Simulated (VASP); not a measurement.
# KMnSb2Se6 (I4/mmm) in VASP: density of states with PBE

Aim: the density of states of KMnSb2Se6 with PBE.

Program: VASP 6.6.1. These are calculated values, not measurements. Logs are shortened: lines on timing, memory, paths and dates and some standing lists are left out, and cuts for length are marked.

## (1) The crystal as given

It takes space group I4/mmm (No. 139, tetragonal). The conventional cell has a = 6.630 Å, b = 6.630 Å, c = 9.719 Å, α = 90.00°, β = 90.00°, γ = 90.00°. Around Se (site symmetry 4mm) lie 1 Mn at 2.12 Å. Se (site symmetry m2m) is surrounded by 1 Mn at 1.97 Å. Around Sb (site symmetry -4m2) lie 12 Se at 3.33 to 3.40 Å. Mn (site symmetry 4/mmm) has 6 Se at 1.97 to 2.12 Å as nearest neighbours. K (site symmetry 4/mmm) is surrounded by 6 Se at 2.72 to 2.74 Å.

The cell was built by a generator and needn't be a form met in nature.

## (2) Density of states, PBE

Input file POSCAR:

```
KMnSb2Se6
1.0
    0.0000000000      6.6296380000      0.0000000000
    6.6296380000      0.0000000000      0.0000000000
    3.3148190000      3.3148190000     -4.8596790000
Se Sb Mn K
6 2 1 1
Direct
    0.2180000000      0.2180000000      0.5640000000
    0.7820000000      0.7820000000      0.4360000000
    0.2100000000      0.2100000000      0.0000000000
    0.2100000000      0.7900000000      0.0000000000
    0.7900000000      0.7900000000      0.0000000000
    0.7900000000      0.2100000000      0.0000000000
    0.2500000000      0.7500000000      0.5000000000
    0.7500000000      0.2500000000      0.5000000000
    0.0000000000      0.0000000000      0.0000000000
    0.5000000000      0.5000000000      0.0000000000
```

Input file INCAR.step1:

```
PREC = Accurate ; ENCUT = 520
EDIFF = 1E-6 ; ISMEAR = -1
SIGMA = 0.1 ; LREAL = False
LASPH = True ; NELM = 100
ALGO = Fast ; ISIF = 2
LWAVE = False ; LCHARG = True
LMAXMIX = 4 ; GGA = PE
NELECT = 67.0 ; NBANDS = 45
```

Input file KPOINTS.step1:

```
regular mesh
0
Gamma
  7 7 7
```

Input file INCAR.step2:

```
PREC = Accurate ; ENCUT = 520
EDIFF = 1E-6 ; ISMEAR = -5
SIGMA = 0.1 ; LREAL = False
LASPH = True ; NELM = 100
ALGO = Fast ; ISIF = 2
LWAVE = False ; LCHARG = False
LMAXMIX = 4 ; GGA = PE
LORBIT = 11 ; NEDOS = 1001
ICHARG = 11 ; NELECT = 67.0
```

Input file KPOINTS.step2:

```
regular mesh
0
Gamma
  11 11 11
```

Potentials or basis: VASP PAW PBE potentials, release 64 (Se, Sb, Mn_pv, K_sv).

Launch:

```sh
$ cat potpaw_PBE.64/Se/POTCAR potpaw_PBE.64/Sb/POTCAR potpaw_PBE.64/Mn_pv/POTCAR potpaw_PBE.64/K_sv/POTCAR > POTCAR
$ cp INCAR.step1 INCAR
$ cp KPOINTS.step1 KPOINTS
$ mpirun -np 1 vasp_std > vasp.out
$ cp INCAR.step2 INCAR
$ cp KPOINTS.step2 KPOINTS
$ mpirun -np 1 vasp_std > vasp.out
```

OUTCAR:

```text
PREC = Accurate
   ENCUT = 520
   EDIFF = 1E-6
   ISMEAR = -5
   LREAL = False
   LASPH = True
   NELM = 100
   ISIF = 2
   GGA = PE
   LORBIT = 11
   ICHARG = 11
   NELECT = 67.0

 ion  position               nearest neighbor table
   1  0.218  0.218  0.564-   9 2.12  10 2.74
   2  0.782  0.782  0.436-   9 2.12  10 2.74
   3  0.210  0.210  0.000-   9 1.97  10 2.72   4 2.78   6 2.78
   4  0.210  0.790  0.000-   9 1.97  10 2.72   3 2.78   5 2.78
   5  0.790  0.790  0.000-   9 1.97  10 2.72   4 2.78   6 2.78
   6  0.790  0.210  0.000-   9 1.97  10 2.72   3 2.78   5 2.78
   7  0.250  0.750  0.500-
   8  0.750  0.250  0.500-
   9  0.000  0.000  0.000-   3 1.97   4 1.97   5 1.97   6 1.97   1 2.12   2 2.12
  10  0.500  0.500  0.000-   3 2.72   4 2.72   5 2.72   6 2.72   1 2.74   2 2.74

  LATTYP: Found a body centered tetragonal cell.
 ALAT       =     6.6296380000
 C/A-ratio  =     1.4660465624

  Lattice vectors:

 A1 = (  -3.3148190000,   3.3148190000,   4.8596790000)
 A2 = (   3.3148190000,  -3.3148190000,   4.8596790000)
 A3 = (   3.3148190000,   3.3148190000,  -4.8596790000)

Analysis of symmetry for initial positions (statically):
=====================================================================
 Subroutine PRICEL returns:
 Original cell was already a primitive cell.

 Routine SETGRP: Setting up the symmetry group for a
 body centered tetragonal supercell.

 Subroutine GETGRP returns: Found 16 space group operations
 (whereof 16 operations were pure point group operations)
 out of a pool of 16 trial point group operations.

The static configuration has the point symmetry D_4h.

Analysis of symmetry for dynamics (positions and initial velocities):
=====================================================================
 Subroutine PRICEL returns:
 Original cell was already a primitive cell.

 Routine SETGRP: Setting up the symmetry group for a
 body centered tetragonal supercell.

 Subroutine GETGRP returns: Found 16 space group operations
 (whereof 16 operations were pure point group operations)
 out of a pool of 16 trial point group operations.

The dynamic configuration has the point symmetry D_4h.

 Subroutine INISYM returns: Found 16 space group operations
 (whereof 16 operations are pure point group operations),
 and found     1 'primitive' translations

----------------------------------------------------------------------------------------

                                     Primitive cell

  volume of cell :     213.5931

  direct lattice vectors                    reciprocal lattice vectors
     0.000000000  6.629638000  0.000000000     0.000000000  0.150837798  0.102887454
     6.629638000  0.000000000  0.000000000     0.150837798  0.000000000  0.102887454
     3.314819000  3.314819000 -4.859679000     0.000000000  0.000000000 -0.205774908

  length of vectors
     6.629638000  6.629638000  6.752224077     0.182586609  0.182586609  0.205774908

  position of ions in fractional coordinates (direct lattice)
     0.218000000  0.218000000  0.564000000
     0.782000000  0.782000000  0.436000000
     0.210000000  0.210000000  0.000000000
     0.210000000  0.790000000  0.000000000
     0.790000000  0.790000000  0.000000000
     0.790000000  0.210000000  0.000000000
     0.250000000  0.750000000  0.500000000
     0.750000000  0.250000000  0.500000000
     0.000000000  0.000000000  0.000000000
     0.500000000  0.500000000  0.000000000

  ion indices of the primitive-cell ions
   primitive index   ion index
                 1           1
                 2           2
                 3           3
                 4           4
                 5           5
                 6           6
                 7           7
                 8           8
                 9           9
                10          10

----------------------------------------------------------------------------------------

 KPOINTS: regular mesh

Automatic generation of k-mesh.
 Grid dimensions read from file:
 generate k-points for:   11   11   11

 Generating k-lattice:

  Cartesian coordinates                     Fractional coordinates (reciprocal lattice)
     0.000000000  0.013712527  0.009353405     0.090909091  0.000000000 -0.000000000
     0.013712527  0.000000000  0.009353405     0.000000000  0.090909091 -0.000000000
     0.000000000  0.000000000 -0.018706810     0.000000000  0.000000000  0.090909091

  Length of vectors
     0.016598783  0.016598783  0.018706810

  Shift w.r.t. Gamma in fractional coordinates (k-lattice)
     0.000000000  0.000000000  0.000000000

 TETIRR: Found   1709 inequivalent tetrahedra from     7986

 Subroutine IBZKPT returns following result:
 ===========================================

 Found    126 irreducible k-points:

 Following reciprocal coordinates:
            Coordinates               Weight
  0.000000  0.000000  0.000000      1.000000
  0.090909  0.000000  0.000000      8.000000
  0.181818  0.000000  0.000000      8.000000
  0.272727  0.000000  0.000000      8.000000
  0.363636  0.000000  0.000000      8.000000
  0.454545  0.000000  0.000000      8.000000
[... 16 lines left out ...]
 -0.272727  0.181818  0.000000     16.000000
 -0.181818  0.181818  0.000000      4.000000
 [... further k-points ...]
   k-points           NKPTS =    126   k-points in BZ     NKDIM =    126   number of bands    NBANDS=     40
   number of dos      NEDOS =   1001   number of ions     NIONS =     10
   total plane-waves  NPLWV = 125000
   dimension x,y,z NGX =    50 NGY =   50 NGZ =   50
   dimension x,y,z NGXF=   100 NGYF=  100 NGZF=  100
   ions per type =               6   2   1   1
   NGX,Y,Z   is equivalent  to a cutoff of  12.54, 12.54, 12.31 a.u.
   NGXF,Y,Z  is equivalent  to a cutoff of  25.08, 25.08, 24.62 a.u.
 SYSTEM =  unknown system
   PREC   = accura    normal or accurate (medium, high low for compatibility)
   ISTART =      0    job   : 0-new  1-cont  2-samecut
   ICHARG =     11    charge: 1-file 2-atom 10-const
   ISPIN  =      1    spin polarized calculation?
   LNONCOLLINEAR =      F non collinear calculations
   LSORBIT =      F    spin-orbit coupling
   LASPH  =      T    aspherical Exc in radial PAW
   ENCUT  =  520.0 eV  38.22 Ry    6.18 a.u.  12.33 12.33 12.55*2*pi/ulx,y,z
   NELM   =    100;   NELMIN=  2; NELMDL=  0     # of ELM steps
   EDIFF  = 0.1E-05   stopping-criterion for ELM
   LREAL  =      F    real-space projection
   EDIFFG = 0.1E-04   stopping-criterion for IOM
   NSW    =      0    number of steps for IOM
   IBRION =     -1    ionic relax: 0-MD 1-quasi-New 2-CG
   NFREE  =      0    steps in history (QN), initial steepest desc. (CG)
   ISIF   =      2    stress and relaxation
   ISYM   =      2    0-nonsym 1-usesym 2-fastsym
   POTIM  = 0.5000    time-step for ionic-motion
   TEBEG  =    0.0;   TEEND  =   0.0 temperature during run
   PSTRESS=    0.0 pullay stress
   NELECT =      67.0000    total number of electrons
   NUPDOWN=      -1.0000    fix difference up-down
   EMIN   =  10.00;   EMAX   =-10.00  energy-range for DOS
   EFERMI =   0.00;   METHOD = LEGACY
   ISMEAR =    -5;   SIGMA  =   0.10  broadening in eV -4-tet -1-fermi 0-gaus
   EFERMI_NEDOS =   21; number of points for ismear=-14 and -15
   IALGO  =     68    algorithm
   IMIX   =      4    mixing-type and parameters
     AMIX     =   0.40;   BMIX     =  1.00
     AMIX_MAG =   1.60;   BMIX_MAG =  1.00
  volume/ion in A,a.u.               =      21.36       144.14
  Fermi-wavevector in a.u.,A,eV,Ry     =   1.112340  2.102017 16.834477  1.237299
  Thomas-Fermi vector in A             =   2.248913
   LORBIT       =     11    0 simple, 1 ext, 2 COOP (PROOUT), +10 PAW based schemes
   GGA     = PE    functional components
   LHFCALC =     F    Hartree Fock is set to
   AEXX    =    0.0000 exact exchange contribution
   IVDW    =     0    specifies the selected vdW correction
   LEPSILON=     F    determine dielectric tensor
   LRPA    =     F    only Hartree local field effects (RPA)
 non-spin polarized calculation
 RMM-DIIS sequential band-by-band and
 Fermi weights with tetrahedron method with Bloechl corrections
  energy-cutoff  :      520.00
  volume of cell :      213.59
 maximum number of plane-waves:      5818
 NGX is ok and might be reduce to    50

 number of electron      67.0000004 magnetization

 Free energy of the ion-electron system (eV)
  ---------------------------------------------------
  ext. energy  EPLUGINS =         0.00000000
  ---------------------------------------------------
  free energy    TOTEN  =       -36.79166334 eV

  energy without entropy =      -36.79166334  energy(sigma->0) =      -36.79166334

 E-fermi :   5.6117     XC(G=0): -10.1568

 val. band max:        5.6007806518   @ k =  -0.2727   0.2727   0.0000
 cond. band min:       5.5876411524   @ k =  -0.4545   0.4545   0.0909
 fundamental gap:     -0.0131394995
 Fermi energy:         5.6116652244

 k-point     1 :       0.0000    0.0000    0.0000
  band No.  band energies     occupation
      1     -42.8098      2.00000
      2     -42.8098      2.00000
      3     -42.5417      2.00000
      4     -23.5303      2.00000
      5     -10.1396      2.00000
      6      -8.3049      2.00000
[... 32 lines left out ...]
     39       8.4404      0.00000
     40       8.6757      0.00000

 k-point     2 :       0.0909    0.0000    0.0000
  band No.  band energies     occupation
      1     -42.8098      2.00000
      2     -42.8098      2.00000
      3     -42.5417      2.00000
      4     -23.5303      2.00000
      5     -10.1351      2.00000
      6      -8.2935      2.00000
[... 32 lines left out ...]
     39       8.4835      0.00000
     40       8.5951      0.00000

 k-point     3 :       0.1818    0.0000    0.0000
  band No.  band energies     occupation
      1     -42.8098      2.00000
      2     -42.8098      2.00000
      3     -42.5417      2.00000
      4     -23.5302      2.00000
      5     -10.1230      2.00000
      6      -8.2600      2.00000
[... 32 lines left out ...]
     39       8.2249      0.00000
     40       8.4284      0.00000

 k-point     4 :       0.2727    0.0000    0.0000
  band No.  band energies     occupation
      1     -42.8098      2.00000
      2     -42.8098      2.00000
      3     -42.5417      2.00000
      4     -23.5302      2.00000
      5     -10.1068      2.00000
      6      -8.2072      2.00000
[... 32 lines left out ...]
     39       8.2010      0.00000
     40       8.4131      0.00000
[... 772 lines left out ...]
     39       7.8696      0.00000
     40       7.9734      0.00000

 k-point    23 :      -0.2727    0.1818    0.0000
  band No.  band energies     occupation
      1     -42.8098      2.00000
      2     -42.8098      2.00000
      3     -42.5417      2.00000
      4     -23.5302      2.00000
      5     -10.0881      2.00000
      6      -8.3285      2.00000
[... 32 lines left out ...]
     39       7.9712      0.00000
     40       8.0457      0.00000

 k-point    24 :      -0.1818    0.1818    0.0000
  band No.  band energies     occupation
      1     -42.8098      2.00000
      2     -42.8098      2.00000
      3     -42.5417      2.00000
      4     -23.5302      2.00000
      5     -10.1106      2.00000
      6      -8.3308      2.00000
[... 32 lines left out ...]
     39       8.0891      0.00000
     40       8.1070      0.00000

 [... further k-points ...]

------------------------ aborting loop because EDIFF is reached ----------------------------------------

  FORCE on cell =-STRESS in cart. coord.  units (eV):
  Direction    XX          YY          ZZ          XY          YZ          ZX
  --------------------------------------------------------------------------------------
  -------------------------------------------------------------------------------------
  Total       28.1831258     28.1831258     16.3447925      0.0000000      0.0000000      0.0000000
  in kB      211.4036725    211.4036725    122.6034753      0.0000000      0.0000000      0.0000000
  external PRESSURE =     181.8036068 kB  Pullay stress =       0.0000000 kB

 VOLUME and BASIS-vectors are now :
 -----------------------------------------------------------------------------
  energy-cutoff  :      520.00
  volume of cell :      213.59
      direct lattice vectors                 reciprocal lattice vectors
     0.000000000  6.629638000  0.000000000     0.000000000  0.150837798  0.102887454
     6.629638000  0.000000000  0.000000000     0.150837798  0.000000000  0.102887454
     3.314819000  3.314819000 -4.859679000     0.000000000  0.000000000 -0.205774908

 POSITION                                       TOTAL-FORCE (eV/Angst)
 -----------------------------------------------------------------------------------
      3.31482      3.31482     -2.74086        -0.000000      0.000000      4.274225
      6.62964      6.62964     -2.11882         0.000000      0.000000     -4.274225
      1.39222      1.39222      0.00000         5.016284      5.016284      0.000000
      5.23741      1.39222      0.00000        -5.016284      5.016284     -0.000000
      5.23741      5.23741      0.00000        -5.016284     -5.016284     -0.000000
      1.39222      5.23741      0.00000         5.016284     -5.016284      0.000000
      6.62964      3.31482     -2.42984        -0.000000      0.000000      0.000000
      3.31482      6.62964     -2.42984         0.000000      0.000000      0.000000
      0.00000      0.00000      0.00000        -0.000000      0.000000      0.000000
      3.31482      3.31482      0.00000        -0.000000      0.000000      0.000000
 -----------------------------------------------------------------------------------
    total drift:                                0.000000     -0.000000      0.000000

  FREE ENERGIE OF THE ION-ELECTRON SYSTEM (eV)
  ---------------------------------------------------
  free  energy   TOTEN  =       -36.7916633402 eV

  energy  without entropy=      -36.7916633402  energy(sigma->0) =      -36.79166334

 total charge

# of ion       s       p       d       tot
------------------------------------------
    1        1.505   2.265   0.070   3.840
    2        1.505   2.265   0.070   3.840
    3        1.516   2.271   0.094   3.882
    4        1.516   2.271   0.094   3.882
    5        1.516   2.271   0.094   3.882
    6        1.516   2.271   0.094   3.882
    7        1.267   0.895   0.021   2.183
    8        1.267   0.895   0.021   2.183
    9        0.548   6.905   5.915  13.368
   10        1.983   5.617   0.120   7.720
--------------------------------------------------
tot         14.141  27.927   6.593  48.661
```

It took 23 min on 1 thread of Intel Xeon Platinum 8488C (Sapphire Rapids), shared host; peak memory 1.1 GiB.

Results:

```yaml
Valence_electrons_inside_the_program's_atomic_spheres: Se 3.84, 3.88; Sb 2.18; Mn 13.37; K 7.72
```

States per cell in windows of 1 eV (zero at the Fermi level; states under -8 eV left out):
```csv
from (eV),total,Mn9_d,Se3_p,Se4_p,Se5_p,Se6_p,Se1_p
-8.0,0.00,0.00,0.00,0.00,0.00,0.00,0.00
-7.0,2.11,0.44,0.15,0.15,0.15,0.15,0.04
-6.0,5.26,0.99,0.31,0.31,0.31,0.31,0.28
-5.0,8.20,1.53,0.58,0.58,0.58,0.58,0.49
-4.0,3.19,0.43,0.21,0.21,0.21,0.21,0.25
-3.0,4.79,0.28,0.27,0.27,0.27,0.27,0.31
-2.0,6.04,0.71,0.26,0.26,0.26,0.26,0.33
-1.0,8.89,1.40,0.48,0.48,0.48,0.48,0.60
0.0,7.20,1.15,0.47,0.47,0.47,0.47,0.35
1.0,3.09,0.25,0.14,0.14,0.14,0.14,0.12
2.0,2.72,0.19,0.12,0.12,0.12,0.12,0.13
3.0,0.00,0.00,0.00,0.00,0.00,0.00,0.00
4.0,0.00,0.00,0.00,0.00,0.00,0.00,0.00
```

Caveat: the cell carries a net charge on a neutralising background, which shifts energy and pressure; the cell is charged against a uniform background, so pressure and absolute levels hang on convention; the run has no spin polarisation; semilocal functionals often make such compounds metallic where correlation or magnetic order opens a gap, which also shifts bond lengths; tetrahedron occupations give inexact forces and stress in metals.
